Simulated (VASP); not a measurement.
VASP runs on CuI (space group P6_3mc) share one base input (LDA (Ceperley-Alder, Perdew-Zunger), plane waves, VASP's LDA PAW potentials (set 64)) and change the settings named in each case.

### KPOINTS
```
Automatic mesh
0
Gamma
5 5 3
0 0 0
```

INCAR:
```
# general
SYSTEM   =  CuI
PREC     =  Accurate
ENCUT    =  300   # plane-wave cut-off (eV)
LREAL    =  F
LASPH    =  T   # aspherical one-centre terms

# electronic loop
EDIFF    =  1E-6   # SCF stop (eV)
NELM     =  100   # most electronic steps
ALGO     =  Normal
LMAXMIX  =  4   # l cut-off of mixed one-centre charges

# smearing
ISMEAR   =  0   # Gaussian
SIGMA    =  0.01

# ions
ISIF     =  2   # forces and stress, cell fixed

# output
LWAVE    =  F
LCHARG   =  F
```

**POSCAR**
```
CuI
1.0
  4.2437000000   0.0000000000   0.0000000000
 -2.1218500000   3.6751520000   0.0000000000
  0.0000000000   0.0000000000   6.9883600000
Cu I
2 2
Cartesian
  2.1218521218   1.2250494416   6.0986020048
 -0.0000021219   2.4501025584   2.6044220048
  2.1218521218   1.2250494416   3.5103929952
 -0.0000021219   2.4501025584   0.0162129952
```

POTCAR, in this order: Cu I (LDA.64 set). Program: vasp_std.

```tsv
change	E (eV/atom)	P (GPa)
base run	-3.4698	-3.95
GGA = PS, POTCAR Cu I (PBE.64 set)	-3.1500	-2.14
GGA_COMPAT = .FALSE., LNONCOLLINEAR = .TRUE., LSORBIT = .TRUE., MAGMOM = 0.0 0.0 0.0 0.0 0.0 0.0 0.0 0.0 0.0 0.0 0.0 0.0, program vasp_ncl	-3.5379	-3.97
KPOINTS 3×3×2 Γ-centred mesh	-3.4276	-3.50
LDAU = .TRUE., LDAUJ = 0 0, LDAUL = 2 -1, LDAUTYPE = 2, LDAUU = 7.0 0	-2.5692	-3.10
```
 Energies of different potentials or functionals have different zeros. At this cut-off the stress carries a Pulay error, which pulls relaxed volumes low.

The structure comes from a computed database's CuI entry (P6_3mc); how it stands against other phases isn't given here. The cell was not relaxed at this level.
